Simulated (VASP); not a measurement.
# SiI2F2 (Fmm2) in VASP: single point with r2SCAN

Aim: the single point of SiI2F2 with r2SCAN.

All numbers are computed with VASP 6.6.1; they aren't measurements. Logs are shortened: lines on timing, memory, paths and dates and some standing lists are left out, and cuts for length are marked.

## (1) The cell of the first run

The structure is orthorhombic, space group Fmm2 (No. 42). The conventional cell has a = 8.679 Å, b = 14.617 Å, c = 5.236 Å, α = 90.00°, β = 90.00°, γ = 90.00°. Within 2.1 Å of Si (site symmetry mm2) lie 2 F at 1.58 Å. Within 2.1 Å of F (site symmetry m) lie 1 Si at 1.58 Å. I (site symmetry m) has 1 Si at 2.41 Å and 2 F at 3.28 Å within 3.3 Å.

## (2) Single point, r2SCAN

The input, POSCAR:

```
SiI2F2
1.0
   -2.6180185176      5.1680492193      5.1680492193
    2.6180185176     -3.0686266822      3.0686266822
    2.6180185176      3.0686266822     -3.0686266822
Si F I
1 2 2
Direct
    0.0000000000     -0.0257913924     -0.0257913924
    0.0000000000      0.6476756421     -0.0614579413
    0.0000000000     -0.0614579413      0.6476756421
    0.2791951873      0.3593844394      0.3593844394
    0.7208048127      0.0801892522      0.0801892522
```

The input, INCAR.step1:

```
SYSTEM = SiI2F2
  PREC = Accurate
  ENCUT = 520
  ISMEAR = 0
  SIGMA = 0.01
  LREAL = .False.
  LASPH = .True.
  NELM = 60
  NBANDS = 24
  GGA = PE
  ALGO = Normal
  EDIFF = 1E-4
  LWAVE = .True.
  LCHARG = .False.
```

The input, INCAR.step2:

```
SYSTEM = SiI2F2
  PREC = Accurate
  ENCUT = 520
  EDIFF = 1E-6
  ISMEAR = 0
  SIGMA = 0.01
  LREAL = .False.
  LASPH = .True.
  NELM = 60
  ALGO = Normal
  ISIF = 2
  LWAVE = .False.
  LCHARG = .False.
  METAGGA = R2SCAN
  LMIXTAU = .True.
  NBANDS = 24
  ISTART = 1
```

The input, KPOINTS:

```
regular mesh
0
Gamma
  6 6 6
  0 0 0
```

Potentials or basis: VASP PAW PBE potentials, release 64 (Si, F, I).

Launch:

```bash
cat potpaw_PBE.64/Si/POTCAR potpaw_PBE.64/F/POTCAR potpaw_PBE.64/I/POTCAR > POTCAR
cp INCAR.step1 INCAR
mpirun -np 1 vasp_std > vasp.out
cp INCAR.step2 INCAR
mpirun -np 1 vasp_std > vasp.out
```

OUTCAR:

```text
SYSTEM = SiI2F2
   PREC = Accurate
   ENCUT = 520
   EDIFF = 1E-6
   ISMEAR = 0
   LREAL = .False.
   LASPH = .True.
   NELM = 60
   ISIF = 2
   METAGGA = R2SCAN
   ISTART = 1

 ion  position               nearest neighbor table
   1  0.000  0.974  0.974-   2 1.58   3 1.58   4 2.41   5 2.41
   2  0.000  0.648  0.939-   1 1.58
   3  0.000  0.939  0.648-   1 1.58
   4  0.279  0.359  0.359-   1 2.41
   5  0.721  0.080  0.080-   1 2.41

  LATTYP: Found a face centered orthorhombic cell.
 ALAT       =     5.2360370352
 B/A-ratio  =     1.6576252011
 C/A-ratio  =     2.7917011464

  Lattice vectors:

 A1 = (   0.0000000000,   8.2366759015,   2.0994225371)
 A2 = (   2.6180185176,   5.1680492193,   5.1680492193)
 A3 = (   2.6180185176,   3.0686266822,  -3.0686266822)

Analysis of symmetry for initial positions (statically):
=====================================================================
 Subroutine PRICEL returns:
 Original cell was already a primitive cell.

 Routine SETGRP: Setting up the symmetry group for a
 face centered orthorhombic supercell.

 Subroutine GETGRP returns: Found  4 space group operations
 (whereof  4 operations were pure point group operations)
 out of a pool of  8 trial point group operations.

The static configuration has the point symmetry C_2v.

Analysis of symmetry for dynamics (positions and initial velocities):
=====================================================================
 Subroutine PRICEL returns:
 Original cell was already a primitive cell.

 Routine SETGRP: Setting up the symmetry group for a
 face centered orthorhombic supercell.

 Subroutine GETGRP returns: Found  4 space group operations
 (whereof  4 operations were pure point group operations)
 out of a pool of  8 trial point group operations.

The dynamic configuration has the point symmetry C_2v.

 Subroutine INISYM returns: Found  4 space group operations
 (whereof  4 operations are pure point group operations),
 and found     1 'primitive' translations

----------------------------------------------------------------------------------------

                                     Primitive cell

  volume of cell :     166.0747

  direct lattice vectors                    reciprocal lattice vectors
    -2.618018518  5.168049219  5.168049219     0.000000000  0.096748305  0.096748305
     2.618018518 -3.068626682  3.068626682     0.190984134 -0.033095517  0.129843821
     2.618018518  3.068626682 -3.068626682     0.190984134  0.129843821 -0.033095517

  length of vectors
     7.763471287  5.068230499  5.068230499     0.136822764  0.233301673  0.233301673

  position of ions in fractional coordinates (direct lattice)
     0.000000000  0.974208608  0.974208608
     0.000000000  0.647675642  0.938542059
     0.000000000  0.938542059  0.647675642
     0.279195187  0.359384439  0.359384439
     0.720804813  0.080189252  0.080189252

  ion indices of the primitive-cell ions
   primitive index   ion index
                 1           1
                 2           2
                 3           3
                 4           4
                 5           5

----------------------------------------------------------------------------------------

 KPOINTS: regular mesh

Automatic generation of k-mesh.
 Grid dimensions read from file:
 generate k-points for:    6    6    6

 Generating k-lattice:

  Cartesian coordinates                     Fractional coordinates (reciprocal lattice)
     0.000000000  0.016124717  0.016124717     0.166666667  0.000000000  0.000000000
     0.031830689 -0.005515919  0.021640637     0.000000000  0.166666667  0.000000000
     0.031830689  0.021640637 -0.005515919     0.000000000  0.000000000  0.166666667

  Length of vectors
     0.022803794  0.038883612  0.038883612

  Shift w.r.t. Gamma in fractional coordinates (k-lattice)
     0.000000000  0.000000000  0.000000000

 Subroutine IBZKPT returns following result:
 ===========================================

 Found     46 irreducible k-points:

 Following reciprocal coordinates:
            Coordinates               Weight
  0.000000  0.000000  0.000000      1.000000
  0.166667  0.000000  0.000000      2.000000
  0.333333  0.000000  0.000000      2.000000
  0.500000  0.000000  0.000000      1.000000
 -0.000000  0.166667 -0.000000      8.000000
  0.166667  0.166667 -0.000000      8.000000
[... 16 lines left out ...]
  0.500000  0.500000  0.166667      8.000000
 -0.333333  0.500000  0.166667      4.000000
 [... further k-points ...]
   k-points           NKPTS =     46   k-points in BZ     NKDIM =     46   number of bands    NBANDS=     24
   number of dos      NEDOS =    301   number of ions     NIONS =      5
   total plane-waves  NPLWV =  96000
   dimension x,y,z NGX =    60 NGY =   40 NGZ =   40
   dimension x,y,z NGXF=   120 NGYF=   80 NGZF=   80
   ions per type =               1   2   2
   NGX,Y,Z   is equivalent  to a cutoff of  12.85, 13.12, 13.12 a.u.
   NGXF,Y,Z  is equivalent  to a cutoff of  25.70, 26.24, 26.24 a.u.
 SYSTEM =  SiI2F2
   PREC   = accura    normal or accurate (medium, high low for compatibility)
   ISTART =      1    job   : 0-new  1-cont  2-samecut
   ICHARG =      0    charge: 1-file 2-atom 10-const
   ISPIN  =      1    spin polarized calculation?
   LNONCOLLINEAR =      F non collinear calculations
   LSORBIT =      F    spin-orbit coupling
   LASPH  =      T    aspherical Exc in radial PAW
   ENCUT  =  520.0 eV  38.22 Ry    6.18 a.u.  14.43  9.42  9.42*2*pi/ulx,y,z
   NELM   =     60;   NELMIN=  2; NELMDL=  0     # of ELM steps
   EDIFF  = 0.1E-05   stopping-criterion for ELM
   LREAL  =      F    real-space projection
   EDIFFG = 0.1E-04   stopping-criterion for IOM
   NSW    =      0    number of steps for IOM
   IBRION =     -1    ionic relax: 0-MD 1-quasi-New 2-CG
   NFREE  =      0    steps in history (QN), initial steepest desc. (CG)
   ISIF   =      2    stress and relaxation
   ISYM   =      2    0-nonsym 1-usesym 2-fastsym
   POTIM  = 0.5000    time-step for ionic-motion
   TEBEG  =    0.0;   TEEND  =   0.0 temperature during run
   PSTRESS=    0.0 pullay stress
   NELECT =      32.0000    total number of electrons
   NUPDOWN=      -1.0000    fix difference up-down
   EMIN   =  10.00;   EMAX   =-10.00  energy-range for DOS
   EFERMI =   0.00;   METHOD = LEGACY
   ISMEAR =     0;   SIGMA  =   0.01  broadening in eV -4-tet -1-fermi 0-gaus
   EFERMI_NEDOS =   21; number of points for ismear=-14 and -15
   IALGO  =     38    algorithm
   IMIX   =      4    mixing-type and parameters
     AMIX     =   0.40;   BMIX     =  1.00
     AMIX_MAG =   1.60;   BMIX_MAG =  1.00
  volume/ion in A,a.u.               =      33.21       224.15
  Fermi-wavevector in a.u.,A,eV,Ry     =   0.945563  1.786855 12.164818  0.894089
  Thomas-Fermi vector in A             =   2.073476
   LORBIT       =      0    0 simple, 1 ext, 2 COOP (PROOUT), +10 PAW based schemes
   METAGGA = R2SCAN    functional components
   LHFCALC =     F    Hartree Fock is set to
   AEXX    =    0.0000 exact exchange contribution
   IVDW    =     0    specifies the selected vdW correction
   LEPSILON=     F    determine dielectric tensor
   LRPA    =     F    only Hartree local field effects (RPA)
 non-spin polarized calculation
 Gauss-broadening in eV      SIGMA  =   0.01
  energy-cutoff  :      520.00
  volume of cell :      166.07
 maximum number of plane-waves:      4495
 NGX is ok and might be reduce to    60
   NGX = 29   NGY = 19   NGZ = 19

 number of electron      31.9999997 magnetization

 Free energy of the ion-electron system (eV)
  ---------------------------------------------------
  ext. energy  EPLUGINS =         0.00000000
  ---------------------------------------------------
  free energy    TOTEN  =       -73.26895442 eV

  energy without entropy =      -73.26895442  energy(sigma->0) =      -73.26895442

 E-fermi :  -0.6765     XC(G=0):  -7.3414

 val. band max:       -0.8268169980   @ k =   0.0000   0.0000   0.0000
 cond. band min:       3.5444384180   @ k =   0.0000   0.0000   0.0000
 fundamental gap:      4.3712554160
 Fermi energy:        -0.6765156303

 k-point     1 :       0.0000    0.0000    0.0000
  band No.  band energies     occupation
      1     -26.4080      2.00000
      2     -25.8518      2.00000
      3     -12.8215      2.00000
      4     -12.2239      2.00000
      5      -8.5896      2.00000
      6      -7.1228      2.00000
[... 16 lines left out ...]
     23       8.2145      0.00000
     24       8.9174      0.00000

 k-point     2 :       0.1667    0.0000    0.0000
  band No.  band energies     occupation
      1     -26.4080      2.00000
      2     -25.8519      2.00000
      3     -12.7972      2.00000
      4     -12.2585      2.00000
      5      -8.5798      2.00000
      6      -7.1228      2.00000
[... 16 lines left out ...]
     23       8.2453      0.00000
     24       8.9463      0.00000

 k-point     3 :       0.3333    0.0000    0.0000
  band No.  band energies     occupation
      1     -26.4080      2.00000
      2     -25.8517      2.00000
      3     -12.7369      2.00000
      4     -12.3389      2.00000
      5      -8.5607      2.00000
      6      -7.1228      2.00000
[... 16 lines left out ...]
     23       8.3524      0.00000
     24       8.9388      0.00000

 k-point     4 :       0.5000    0.0000    0.0000
  band No.  band energies     occupation
      1     -26.4081      2.00000
      2     -25.8517      2.00000
      3     -12.6957      2.00000
      4     -12.3900      2.00000
      5      -8.5515      2.00000
      6      -7.1228      2.00000
[... 16 lines left out ...]
     23       8.4540      0.00000
     24       8.9716      0.00000

 k-point     5 :      -0.0000    0.1667   -0.0000
  band No.  band energies     occupation
      1     -26.4021      2.00000
      2     -25.8578      2.00000
      3     -12.8118      2.00000
      4     -12.2275      2.00000
      5      -8.5883      2.00000
      6      -7.1057      2.00000
[... 16 lines left out ...]
     23       8.0274      0.00000
     24       8.5268      0.00000

 k-point     6 :       0.1667    0.1667   -0.0000
  band No.  band energies     occupation
      1     -26.4021      2.00000
      2     -25.8577      2.00000
      3     -12.7712      2.00000
      4     -12.2842      2.00000
      5      -8.5716      2.00000
      6      -7.1053      2.00000
[... 16 lines left out ...]
     23       8.0490      0.00000
     24       8.7374      0.00000
[... 379 lines left out ...]
 k-point    21 :      -0.0000    0.5000    0.1667
  band No.  band energies     occupation
      1     -26.3782      2.00000
      2     -25.8824      2.00000
      3     -12.7932      2.00000
      4     -12.2255      2.00000
      5      -8.5748      2.00000
      6      -7.0218      2.00000
[... 16 lines left out ...]
     23       8.3027      0.00000
     24       8.7539      0.00000

 k-point    22 :       0.1667    0.5000    0.1667
  band No.  band energies     occupation
      1     -26.3781      2.00000
      2     -25.8824      2.00000
      3     -12.8053      2.00000
      4     -12.2081      2.00000
      5      -8.5811      2.00000
      6      -7.0225      2.00000
[... 16 lines left out ...]
     23       8.2662      0.00000
     24       8.2691      0.00000

 k-point    23 :       0.5000    0.5000    0.1667
  band No.  band energies     occupation
      1     -26.3782      2.00000
      2     -25.8823      2.00000
      3     -12.7666      2.00000
      4     -12.2627      2.00000
      5      -8.5622      2.00000
      6      -7.0203      2.00000
[... 16 lines left out ...]
     23       8.5996      0.00000
     24       9.2517      0.00000

 k-point    24 :      -0.3333    0.5000    0.1667
  band No.  band energies     occupation
      1     -26.3782      2.00000
      2     -25.8823      2.00000
      3     -12.7518      2.00000
      4     -12.2827      2.00000
      5      -8.5560      2.00000
      6      -7.0196      2.00000
[... 16 lines left out ...]
     23       8.8422      0.00000
     24       9.2440      0.00000

 [... further k-points ...]

------------------------ aborting loop because EDIFF is reached ----------------------------------------

  FORCE on cell =-STRESS in cart. coord.  units (eV):
  Direction    XX          YY          ZZ          XY          YZ          ZX
  --------------------------------------------------------------------------------------
  -------------------------------------------------------------------------------------
  Total        0.2069776      0.1422311      0.1422311     -0.0000000     -0.3044051      0.0000000
  in kB        1.9967816      1.3721503      1.3721503     -0.0000000     -2.9366966      0.0000000
  external PRESSURE =       1.5803607 kB  Pullay stress =       0.0000000 kB

 VOLUME and BASIS-vectors are now :
 -----------------------------------------------------------------------------
  energy-cutoff  :      520.00
  volume of cell :      166.07
      direct lattice vectors                 reciprocal lattice vectors
    -2.618018518  5.168049219  5.168049219     0.000000000  0.096748305  0.096748305
     2.618018518 -3.068626682  3.068626682     0.190984134 -0.033095517  0.129843821
     2.618018518  3.068626682 -3.068626682     0.190984134  0.129843821 -0.033095517

 POSITION                                       TOTAL-FORCE (eV/Angst)
 -----------------------------------------------------------------------------------
      5.10099      0.00000      0.00000         0.383853     -0.000000      0.000000
      4.15275      0.89256     -0.89256        -0.179803      0.164467     -0.164467
      4.15275     -0.89256      0.89256        -0.179803     -0.164467      0.164467
      1.15081      1.44289      1.44289        -0.012123     -0.012633     -0.012633
     -1.46721      3.72515      3.72515        -0.012123      0.012633      0.012633
 -----------------------------------------------------------------------------------
    total drift:                                0.001219      0.000009      0.000008

  FREE ENERGIE OF THE ION-ELECTRON SYSTEM (eV)
  ---------------------------------------------------
  free  energy   TOTEN  =       -73.2689544217 eV

  energy  without entropy=      -73.2689544217  energy(sigma->0) =      -73.26895442
```

Run time: 9.8 min. Hardware: 1 thread of AMD EPYC 7R13 (Zen 3), shared host; peak memory 0.4 GiB.

Results:

```
Free energy            : -73.2690 eV
Pressure               : 0.2 GPa
Largest force          : 0.384 eV/Å
Band gap on the k mesh : 4.37 eV
```

Forces on the atoms (eV/Å):
```
Si   0.384  0.000  0.000
F   -0.180  0.164 -0.164
F   -0.180 -0.164  0.164
I   -0.012 -0.013 -0.013
I   -0.012  0.013  0.013
```

Levels at points of the mesh, in eV from the valence-band top:
| k point | band 14 | band 15 | band 16 | band 17 | band 18 | band 19 |
| --- | --- | --- | --- | --- | --- | --- |
| (0.00, 0.00, 0.00) | -0.36 | -0.01 | 0.00 | 4.37 | 6.26 | 7.03 |
| (0.50, 0.00, 0.00) | -0.26 | -0.11 | -0.11 | 5.09 | 6.07 | 6.75 |
| (0.00, 0.50, 0.00) | -0.42 | -0.39 | -0.16 | 4.74 | 6.36 | 7.07 |
| (0.00, 0.50, 0.50) | -0.56 | -0.28 | -0.10 | 4.62 | 5.82 | 6.65 |
| (0.50, 0.50, 0.50) | -0.73 | -0.69 | -0.13 | 5.12 | 5.98 | 6.61 |

Caveat: the PAW data sets were made with another functional, which shifts forces and pressure a little; spin-orbit coupling is left out, which moves the levels of the heavy elements.
